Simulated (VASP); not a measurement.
# LiH in VASP: single point with PBE

Aim: the single point of LiH with PBE.

All numbers are computed with VASP 6.6.1; they aren't measurements. Logs are shortened: lines on timing, memory, paths and dates and some standing lists are left out, and cuts for length are marked.

## 1. The cell of the first run

The cell holds a slab with vacuum, 10 atoms: a = 2.885 Å, b = 4.080 Å, c = 23.770 Å, α = 90.00°, β = 90.00°, γ = 90.00°.

## 2. Single point, PBE

File INCAR:

```
SYSTEM = LiH
ALGO = Normal ; DIPOL = 0.5 0.5 0.500
EDIFF = 1E-6 ; EFIELD = 0.05
ENCUT = 520 ; GGA = PE
IDIPOL = 3 ; ISIF = 2
ISMEAR = 0 ; LASPH = .TRUE.
LCHARG = .FALSE. ; LDIPOL = .TRUE.
LREAL = .FALSE. ; LWAVE = .FALSE.
NBANDS = 21 ; NELM = 100
PREC = Accurate ; SIGMA = 0.01
```

File KPOINTS:

```
k-points
0
G
  10 6 1
  0 0 0
```

File POSCAR:

```
LiH
1.0
    2.8849956700      0.0000000000      0.0000000000
    0.0000000000      4.0800000000      0.0000000000
    0.0000000000      0.0000000000     23.7699913345
Li H
5 5
Direct
    0.5000000000      0.5000000000      0.3873134476
    0.0000000000      0.0000000000      0.4370101553
    0.5000000000      0.5000000000      0.4998899196
    0.0000000000      0.0000000000      0.5629384990
    0.5000000000      0.5000000000      0.6124406259
    0.5000000000      0.0000000000      0.3829975517
    0.0000000000      0.5000000000      0.4390985084
    0.5000000000      0.0000000000      0.5001149603
    0.0000000000      0.5000000000      0.5609164585
    0.5000000000      0.0000000000      0.6172798737
```

Potentials or basis: VASP PAW PBE potentials, release 64 (Li_sv, H).

Run with:

```sh
$ cat potpaw_PBE.64/Li_sv/POTCAR potpaw_PBE.64/H/POTCAR > POTCAR
$ mpirun -np 1 vasp_std > vasp.out
```

OUTCAR:

```text
SYSTEM = LiH
   EDIFF = 1E-6
   ENCUT = 520
   GGA = PE
   ISIF = 2
   ISMEAR = 0
   LASPH = .TRUE.
   LREAL = .FALSE.
   NELM = 100
   PREC = Accurate

 ion  position               nearest neighbor table
   1  0.500  0.500  0.387-
   2  0.000  0.000  0.437-
   3  0.500  0.500  0.500-
   4  0.000  0.000  0.563-
   5  0.500  0.500  0.612-
   6  0.500  0.000  0.383-
   7  0.000  0.500  0.439-
   8  0.500  0.000  0.500-
   9  0.000  0.500  0.561-
  10  0.500  0.000  0.617-

  LATTYP: Found a simple orthorhombic cell.
 ALAT       =     2.8849956700
 B/A-ratio  =     1.4142135610
 C/A-ratio  =     8.2391774732

  Lattice vectors:

 A1 = (   2.8849956700,   0.0000000000,   0.0000000000)
 A2 = (   0.0000000000,   4.0800000000,   0.0000000000)
 A3 = (   0.0000000000,   0.0000000000,  23.7699913345)

Analysis of symmetry for initial positions (statically):
=====================================================================
 Subroutine PRICEL returns:
 Original cell was already a primitive cell.

 Routine SETGRP: Setting up the symmetry group for a
 simple orthorhombic supercell.

 Subroutine GETGRP returns: Found  4 space group operations
 (whereof  4 operations were pure point group operations)
 out of a pool of  8 trial point group operations.

The static configuration has the point symmetry C_2v.

Analysis of symmetry for dynamics (positions and initial velocities):
=====================================================================
 An external electric field (EFIELD) may reduce the allowed symmetry operations
 Subroutine PRICEL returns:
 Original cell was already a primitive cell.

 Routine SETGRP: Setting up the symmetry group for a
 simple orthorhombic supercell.

 Subroutine GETGRP returns: Found  4 space group operations
 (whereof  4 operations were pure point group operations)
 out of a pool of  8 trial point group operations.

The dynamic configuration has the point symmetry C_2v.

 Subroutine INISYM returns: Found  4 space group operations
 (whereof  4 operations are pure point group operations),
 and found     1 'primitive' translations

----------------------------------------------------------------------------------------

                                     Primitive cell

  volume of cell :     279.7914

  direct lattice vectors                    reciprocal lattice vectors
     2.884995670  0.000000000  0.000000000     0.346620971  0.000000000  0.000000000
     0.000000000  4.080000000  0.000000000     0.000000000  0.245098039  0.000000000
     0.000000000  0.000000000 23.769991334     0.000000000  0.000000000  0.042069851

  length of vectors
     2.884995670  4.080000000 23.769991334     0.346620971  0.245098039  0.042069851

  position of ions in fractional coordinates (direct lattice)
     0.500000000  0.500000000  0.387313448
     0.000000000  0.000000000  0.437010155
     0.500000000  0.500000000  0.499889920
     0.000000000  0.000000000  0.562938499
     0.500000000  0.500000000  0.612440626
     0.500000000  0.000000000  0.382997552
     0.000000000  0.500000000  0.439098508
     0.500000000  0.000000000  0.500114960
     0.000000000  0.500000000  0.560916459
     0.500000000  0.000000000  0.617279874

  ion indices of the primitive-cell ions
   primitive index   ion index
                 1           1
                 2           2
                 3           3
                 4           4
                 5           5
                 6           6
                 7           7
                 8           8
                 9           9
                10          10

----------------------------------------------------------------------------------------

 KPOINTS: k-points

Automatic generation of k-mesh.
 Grid dimensions read from file:
 generate k-points for:   10    6    1

 Generating k-lattice:

  Cartesian coordinates                     Fractional coordinates (reciprocal lattice)
     0.034662097  0.000000000  0.000000000     0.100000000  0.000000000  0.000000000
     0.000000000  0.040849673  0.000000000     0.000000000  0.166666667  0.000000000
     0.000000000  0.000000000  0.042069851     0.000000000  0.000000000  1.000000000

  Length of vectors
     0.034662097  0.040849673  0.042069851

  Shift w.r.t. Gamma in fractional coordinates (k-lattice)
     0.000000000  0.000000000  0.000000000

 Subroutine IBZKPT returns following result:
 ===========================================

 Found     24 irreducible k-points:

 Following reciprocal coordinates:
            Coordinates               Weight
  0.000000  0.000000  0.000000      1.000000
  0.100000  0.000000  0.000000      2.000000
  0.200000  0.000000  0.000000      2.000000
  0.300000  0.000000  0.000000      2.000000
  0.400000  0.000000  0.000000      2.000000
  0.500000  0.000000  0.000000      1.000000
[... 16 lines left out ...]
  0.400000  0.500000  0.000000      2.000000
  0.500000  0.500000  0.000000      1.000000
   k-points           NKPTS =     24   k-points in BZ     NKDIM =     24   number of bands    NBANDS=     21
   number of dos      NEDOS =    301   number of ions     NIONS =     10
   total plane-waves  NPLWV = 129600
   dimension x,y,z NGX =    24 NGY =   30 NGZ =  180
   dimension x,y,z NGXF=    48 NGYF=   60 NGZF=  360
   ions per type =               5   5
   NGX,Y,Z   is equivalent  to a cutoff of  13.83, 12.22, 12.59 a.u.
   NGXF,Y,Z  is equivalent  to a cutoff of  27.66, 24.45, 25.18 a.u.
 SYSTEM =  LiH
   PREC   = accura    normal or accurate (medium, high low for compatibility)
   ISTART =      0    job   : 0-new  1-cont  2-samecut
   ICHARG =      2    charge: 1-file 2-atom 10-const
   ISPIN  =      1    spin polarized calculation?
   LNONCOLLINEAR =      F non collinear calculations
   LSORBIT =      F    spin-orbit coupling
   LASPH  =      T    aspherical Exc in radial PAW
   ENCUT  =  520.0 eV  38.22 Ry    6.18 a.u.   5.36  7.59 44.20*2*pi/ulx,y,z
   NELM   =    100;   NELMIN=  2; NELMDL= -5     # of ELM steps
   EDIFF  = 0.1E-05   stopping-criterion for ELM
   LREAL  =      F    real-space projection
   EDIFFG = 0.1E-04   stopping-criterion for IOM
   NSW    =      0    number of steps for IOM
   IBRION =     -1    ionic relax: 0-MD 1-quasi-New 2-CG
   NFREE  =      0    steps in history (QN), initial steepest desc. (CG)
   ISIF   =      2    stress and relaxation
   ISYM   =      2    0-nonsym 1-usesym 2-fastsym
   POTIM  = 0.5000    time-step for ionic-motion
   TEBEG  =    0.0;   TEEND  =   0.0 temperature during run
   PSTRESS=    0.0 pullay stress
   NELECT =      20.0000    total number of electrons
   NUPDOWN=      -1.0000    fix difference up-down
   EMIN   =  10.00;   EMAX   =-10.00  energy-range for DOS
   EFERMI =   0.00;   METHOD = LEGACY
   ISMEAR =     0;   SIGMA  =   0.01  broadening in eV -4-tet -1-fermi 0-gaus
   EFERMI_NEDOS =   21; number of points for ismear=-14 and -15
   IALGO  =     38    algorithm
   IMIX   =      4    mixing-type and parameters
     AMIX     =   0.40;   BMIX     =  1.00
     AMIX_MAG =   1.60;   BMIX_MAG =  1.00
  volume/ion in A,a.u.               =      27.98       188.81
  Fermi-wavevector in a.u.,A,eV,Ry     =   0.679423  1.283923  6.280656  0.461615
  Thomas-Fermi vector in A             =   1.757616
   LORBIT       =      0    0 simple, 1 ext, 2 COOP (PROOUT), +10 PAW based schemes
   GGA     = PE    functional components
   LHFCALC =     F    Hartree Fock is set to
   AEXX    =    0.0000 exact exchange contribution
   IVDW    =     0    specifies the selected vdW correction
   LEPSILON=     F    determine dielectric tensor
   LRPA    =     F    only Hartree local field effects (RPA)
 non-spin polarized calculation
 Gauss-broadening in eV      SIGMA  =   0.01
  energy-cutoff  :      520.00
  volume of cell :      279.79
 maximum number of plane-waves:      7581
 NGX is ok and might be reduce to    24
   NGX = 11   NGY = 15   NGZ = 89

 number of electron      19.9999997 magnetization

 dipolmoment           0.000000      0.000000      0.025037 electrons x Angstroem

 Free energy of the ion-electron system (eV)
  ---------------------------------------------------
  ext. energy  EPLUGINS =         0.00000000
  ---------------------------------------------------
  free energy    TOTEN  =       -29.56622103 eV

  energy without entropy =      -29.56622103  energy(sigma->0) =      -29.56622103

 E-fermi :  -2.7486     XC(G=0):  -3.0883

 val. band max:       -2.8377781862   @ k =   0.5000   0.0000   0.0000
 cond. band min:       0.1283516448   @ k =   0.5000   0.0000   0.0000
 fundamental gap:      2.9661298310
 Fermi energy:        -2.7486445817

 k-point     1 :       0.0000    0.0000    0.0000
  band No.  band energies     occupation
      1     -48.1873      2.00000
      2     -48.1824      2.00000
      3     -47.7338      2.00000
      4     -47.1706      2.00000
      5     -47.1560      2.00000
      6      -8.1460      2.00000
[... 13 lines left out ...]
     20       4.8386      0.00000
     21       5.1420      0.00000

 k-point     2 :       0.1000    0.0000    0.0000
  band No.  band energies     occupation
      1     -48.1861      2.00000
      2     -48.1812      2.00000
      3     -47.7325      2.00000
      4     -47.1694      2.00000
      5     -47.1549      2.00000
      6      -8.0298      2.00000
[... 13 lines left out ...]
     20       4.6709      0.00000
     21       5.0181      0.00000
[... 487 lines left out ...]
      5     -47.1447      2.00000
      6      -5.8249      2.00000
[... 13 lines left out ...]
     20       5.6259      0.00000
     21       5.7085      0.00000

 k-point    24 :       0.5000    0.5000    0.0000
  band No.  band energies     occupation
      1     -48.1745      2.00000
      2     -48.1696      2.00000
      3     -47.7208      2.00000
      4     -47.1581      2.00000
      5     -47.1435      2.00000
      6      -5.6679      2.00000
[... 13 lines left out ...]
     20       4.9684      0.00000
     21       6.4374      0.00000

------------------------ aborting loop because EDIFF is reached ----------------------------------------

 vacuum level on the upper side and lower side of the slab       (xc-potential included)        -0.577         0.208

  FORCE on cell =-STRESS in cart. coord.  units (eV):
  Direction    XX          YY          ZZ          XY          YZ          ZX
  --------------------------------------------------------------------------------------
  -------------------------------------------------------------------------------------
  Total        0.8289510     -3.4542782     -0.1137093      0.0000000      0.0000000      0.0000000
  in kB        4.7468455    -19.7803302     -0.6511369      0.0000000      0.0000000      0.0000000
  external PRESSURE =      -5.2282072 kB  Pullay stress =       0.0000000 kB

 VOLUME and BASIS-vectors are now :
 -----------------------------------------------------------------------------
  energy-cutoff  :      520.00
  volume of cell :      279.79
      direct lattice vectors                 reciprocal lattice vectors
     2.884995670  0.000000000  0.000000000     0.346620971  0.000000000  0.000000000
     0.000000000  4.080000000  0.000000000     0.000000000  0.245098039  0.000000000
     0.000000000  0.000000000 23.769991334     0.000000000  0.000000000  0.042069851

 POSITION                                       TOTAL-FORCE (eV/Angst)
 -----------------------------------------------------------------------------------
      1.44250      2.04000      9.20644         0.000000      0.000000     -0.005217
      0.00000      0.00000     10.38773         0.000000      0.000000      0.001715
      1.44250      2.04000     11.88238         0.000000      0.000000     -0.000243
      0.00000      0.00000     13.38104         0.000000      0.000000     -0.001760
      1.44250      2.04000     14.55771         0.000000      0.000000      0.005946
      1.44250      0.00000      9.10385         0.000000      0.000000      0.002950
      0.00000      2.04000     10.43737         0.000000      0.000000      0.000360
      1.44250      0.00000     11.88773         0.000000      0.000000     -0.000011
      0.00000      2.04000     13.33298         0.000000      0.000000     -0.000636
      1.44250      0.00000     14.67274         0.000000      0.000000     -0.003105
 -----------------------------------------------------------------------------------
    total drift:                                0.000000     -0.000000      0.000508

  FREE ENERGIE OF THE ION-ELECTRON SYSTEM (eV)
  ---------------------------------------------------
  free  energy   TOTEN  =       -29.5662210274 eV

  energy  without entropy=      -29.5662210274  energy(sigma->0) =      -29.56622103

 vacuum level on the upper side and lower side of the slab         0.850         1.629
```

Run time: 4.5 min. Hardware: 1 thread of Intel Xeon Platinum 8259CL at 2.50GHz (Skylake/Cascade Lake), shared host; peak memory 0.39 GiB.

Results:

* Free energy: -29.5662 eV
* Largest force: 0.006 eV/Å
* Band gap on the k mesh: 2.97 eV

Forces on the atoms (eV/Å):
```
Li   0.000  0.000 -0.005
Li   0.000  0.000  0.002
Li   0.000  0.000  0.000
Li   0.000  0.000 -0.002
Li   0.000  0.000  0.006
H    0.000  0.000  0.003
H    0.000  0.000  0.000
H    0.000  0.000  0.000
H    0.000  0.000 -0.001
H    0.000  0.000 -0.003
```

Caveat: the cutoff is under 1.25 times the usual one of these potentials, so pressure, stress and relaxed cells hold a basis-set (Pulay) error.
